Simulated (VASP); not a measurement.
```
HgSe
1.0
    0.00000     3.13465     3.13465
    3.13465     0.00000     3.13465
    3.13465     3.13465     0.00000
Hg Se
1 1
Cartesian
  6.11930   6.26930   6.26930
  1.56733   1.56733   1.56733
```

Method: PBE GGA, VASP's PBE PAW potentials (set 64) (plane waves; VASP). Run with 480 eV cut-off, 10×10×10 Γ-centred mesh, first-order Methfessel-Paxton smearing of 0.10 eV, potentials Hg Se.

Problem. Give the force on each atom (eV/Å).

Solution. 
```json
[
 {"atom": "Hg1", "Fx": "0.380", "Fy": "0.000", "Fz": "0.000"},
 {"atom": "Se2", "Fx": "-0.380", "Fy": "0.000", "Fz": "0.000"}
]
```

Problem. Give the stress tensor in GPa (positive for a compressed cell).

Solution. 
```
 0.12   0.00   0.00
 0.00   0.47  -1.37
 0.00  -1.37   0.47
```
The pressure is its mean diagonal, 0.35 GPa.

The compound is HgSe in the zinc blende structure. This cell was strained or had an atom moved on purpose.
